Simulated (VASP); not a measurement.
Method: modified Becke-Johnson potential (mBJ), VASP's PBE PAW potentials (set 64) (plane waves; VASP).

A VASP calculation is set up with these files.

File KPOINTS:
```
K-points
0
gamma
6 6 4
0 0 0
```

**KPOINTS_OPT**
```
k-points along high-symmetry lines
15
Line-mode
Reciprocal
  0.000000   0.000000   0.000000 ! GAMMA
  0.500000   0.500000   0.000000 ! S

  0.000000   0.000000   0.000000 ! GAMMA
  0.000000   0.000000   0.500000 ! Z

  0.000000   0.000000   0.000000 ! GAMMA
  0.500000   0.000000   0.000000 ! X

  0.000000   0.000000   0.000000 ! GAMMA
  0.000000   0.500000   0.000000 ! Y

  0.000000   0.000000   0.000000 ! GAMMA
  0.500000   0.000000   0.500000 ! U

  0.000000   0.000000   0.000000 ! GAMMA
  0.000000   0.500000   0.500000 ! T

  0.500000   0.500000   0.000000 ! S
  0.500000   0.500000   0.500000 ! R

  0.000000   0.000000   0.500000 ! Z
  0.500000   0.500000   0.500000 ! R
```

INCAR:
```
SYSTEM = GaP
PREC = Accurate
ENCUT = 400
EDIFF = 1E-6
NELM = 200
ALGO = Normal
LREAL = .FALSE.
LASPH = .TRUE.
ISMEAR = 0
SIGMA = 0.05
METAGGA = MBJ
LMIXTAU = .TRUE.
LMAXMIX = 4
LWAVE = .FALSE.
LCHARG = .FALSE.
LORBIT = 11
ISIF = 0
```

POSCAR:
```
GaP
1
    3.7697180250     0.0000000000     0.0000000000
    0.0000000000     3.8466510459     0.0000000000
    0.0000000000     0.0000000000     5.4747926949
Ga P
2 2
Direct
  0.0000000000   0.0000000000   0.9985350049
  0.5000000000   0.5000000000   0.4985350049
  0.5000000000   0.0000000000   0.2514649951
  0.0000000000   0.5000000000   0.7514649951
```

POTCAR, in this order: Ga_d P (PBE.64 set). Program: vasp_std. Read from the step before: WAVECAR.

What VASP printed:

### OSZICAR
```
       N       E                     dE             d eps       ncg     rms          rms(c)
DAV:   1     0.260929125422E+03    0.26093E+03   -0.48041E+00  2772   0.318E+01    0.196E+00
DAV:   2     0.260777577556E+03   -0.15155E+00   -0.29477E+00  2406   0.143E+01    0.475E+00
DAV:   3     0.260922233367E+03    0.14466E+00   -0.14832E-01  2460   0.361E+00    0.424E+00
DAV:   4     0.262127073850E+03    0.12048E+01   -0.17620E-01  2972   0.470E+00    0.242E+00
DAV:   5     0.262586962338E+03    0.45989E+00   -0.14078E-01  2136   0.281E+00    0.157E+00
DAV:   6     0.262946795079E+03    0.35983E+00   -0.31423E-02  2148   0.114E+00    0.780E-01
DAV:   7     0.263129015212E+03    0.18222E+00   -0.70527E-03  2410   0.675E-01    0.285E-01
DAV:   8     0.263124276352E+03   -0.47389E-02   -0.47960E-03  2160   0.482E-01    0.171E-01
DAV:   9     0.263006396089E+03   -0.11788E+00   -0.29861E-03  2248   0.518E-01    0.501E-02
DAV:  10     0.263009092367E+03    0.26963E-02   -0.15716E-04  2512   0.854E-02    0.528E-02
DAV:  11     0.263013549161E+03    0.44568E-02   -0.96464E-06  2080   0.219E-02    0.538E-02
DAV:  12     0.263012109996E+03   -0.14392E-02   -0.38770E-06  2016   0.304E-02    0.471E-02
DAV:  13     0.262987276876E+03   -0.24833E-01   -0.26924E-04  3116   0.268E-01    0.200E-01
DAV:  14     0.262982352207E+03   -0.49247E-02   -0.61401E-05  2156   0.625E-02    0.145E-01
DAV:  15     0.262984813724E+03    0.24615E-02   -0.59238E-05  2614   0.546E-02    0.490E-02
DAV:  16     0.262986105378E+03    0.12917E-02   -0.69667E-06  2292   0.188E-02    0.269E-02
DAV:  17     0.262985941088E+03   -0.16429E-03   -0.86835E-07  1410   0.121E-02    0.224E-02
DAV:  18     0.262985768787E+03   -0.17230E-03   -0.24427E-06  1790   0.157E-02    0.649E-03
DAV:  19     0.262986448815E+03    0.68003E-03   -0.76431E-07  1212   0.840E-03    0.177E-03
DAV:  20     0.262986118715E+03   -0.33010E-03   -0.13821E-07  1092   0.390E-03    0.870E-04
DAV:  21     0.262986157410E+03    0.38695E-04   -0.69057E-08  1098   0.243E-03    0.129E-03
DAV:  22     0.262986120412E+03   -0.36998E-04   -0.17629E-08  1080   0.126E-03    0.755E-04
DAV:  23     0.262986235188E+03    0.11478E-03   -0.94533E-09  1092   0.813E-04    0.449E-04
DAV:  24     0.262986225894E+03   -0.92941E-05   -0.34674E-09  1074   0.591E-04    0.235E-04
DAV:  25     0.262986291175E+03    0.65281E-04   -0.24121E-09  1092   0.514E-04    0.756E-05
DAV:  26     0.262986301772E+03    0.10596E-04   -0.11014E-09  1068   0.274E-04    0.152E-04
DAV:  27     0.262986342136E+03    0.40365E-04   -0.50608E-10  1092   0.235E-04    0.531E-05
DAV:  28     0.262986347757E+03    0.56212E-05   -0.50917E-10  1068   0.175E-04    0.110E-04
DAV:  29     0.262986357675E+03    0.99176E-05   -0.14774E-10  1062   0.115E-04    0.543E-05
DAV:  30     0.262986364149E+03    0.64741E-05   -0.78287E-11  1056   0.846E-05    0.475E-05
DAV:  31     0.262986365668E+03    0.15188E-05   -0.49530E-11  1056   0.648E-05    0.198E-05
DAV:  32     0.262986369974E+03    0.43061E-05   -0.25209E-11  1056   0.453E-05    0.415E-06
DAV:  33     0.262986369387E+03   -0.58673E-06   -0.13356E-11  1056   0.356E-05
   1 F= 0.26298637E+03 E0= 0.26298637E+03  d E =-.189461E-11
       N       E                     dE             ncg
       N       E                     dE             ncg
       N       E                     dE             ncg
```

OUTCAR:
```
------------------------ aborting loop because EDIFF is reached ----------------------------------------
  volume of cell :       79.39
      direct lattice vectors                 reciprocal lattice vectors
     3.769718025  0.000000000  0.000000000     0.265271830  0.000000000  0.000000000
     0.000000000  3.846651046  0.000000000     0.000000000  0.259966394  0.000000000
     0.000000000  0.000000000  5.474792695     0.000000000  0.000000000  0.182655318
  FREE ENERGIE OF THE ION-ELECTRON SYSTEM (eV)
  ---------------------------------------------------
  free  energy   TOTEN  =       262.9863693872 eV

  energy  without entropy=      262.9863693872  energy(sigma->0) =      262.98636939

     CMBJ =    1.0000

     CMBJA=   -0.0120

     CMBJB=    1.0230

     CMBJE=    0.5000

    CMBJ =    1.2195

 total charge

# of ion       s       p       d       tot
------------------------------------------
    1        0.745   0.729  10.027  11.501
    2        0.745   0.729  10.027  11.501
    3        0.992   1.596   0.000   2.589
    4        0.992   1.596   0.000   2.589
--------------------------------------------------
tot          3.474   4.650  20.055  28.179
```
(Selected blocks of OUTCAR.)

### OUTCAR
```
 val. band max:        4.8438734176   @ k =   0.0000   0.0000   0.0000

 cond. band min:       7.0643160006   @ k =   0.5000   0.5000   0.0000


 Fermi energy:         5.0586645935

 k-point     1 :       0.0000    0.0000    0.0000
  band No.  band energies     occupation
      1     -10.0589      2.00000
      2      -9.9381      2.00000
      3      -9.9372      2.00000
      4      -9.9330      2.00000
      5      -9.8741      2.00000
      6      -9.8661      2.00000
      7      -9.8149      2.00000
      8      -9.7850      2.00000
      9      -9.7832      2.00000
     10      -9.7650      2.00000
     11      -7.6798      2.00000
     12      -4.7833      2.00000
     13      -1.7977      2.00000
     14       2.0737      2.00000
     15       2.3310      2.00000
     16       4.6465      2.00000
     17       4.6631      2.00000
     18       4.8439      2.00000
     19       7.1039      0.00000
     20       7.5387      0.00000
     21       7.8040      0.00000
     22       9.1963      0.00000

 k-point     2 :       0.1667    0.0000    0.0000
  band No.  band energies     occupation
      1     -10.0521      2.00000
      2      -9.9563      2.00000
      3      -9.9296      2.00000
      4      -9.9281      2.00000
      5      -9.8822      2.00000
      6      -9.8701      2.00000
      7      -9.8079      2.00000
      8      -9.7870      2.00000
      9      -9.7817      2.00000
     10      -9.7699      2.00000
     11      -7.4291      2.00000
     12      -4.7381      2.00000
     13      -1.6844      2.00000
     14       1.4701      2.00000
     15       2.2728      2.00000
     16       3.3514      2.00000
     17       4.0806      2.00000
     18       4.5692      2.00000
     19       7.3598      0.00000
     20       8.3738      0.00000
     21       9.1619      0.00000
     22       9.3975      0.00000

 k-point     3 :       0.3333    0.0000    0.0000
  band No.  band energies     occupation
      1     -10.0389      2.00000
...
```

mBJ is a potential without an energy functional, so only the levels count. The band edges printed above are those of the 6×6×4 mesh alone: on the line from Γ to S the conduction band falls lower, to 7.016 eV near (0.43, 0.43, 0), which makes the gap 2.17 eV. The four-atom cell is twice the primitive one and folds an X point onto Γ, so the distance between filled and empty levels at Γ isn't the direct gap of the primitive cell.

The compound is GaP in the zinc blende structure. This cell is a film held at an in-plane strain of -2 % and +0 %.
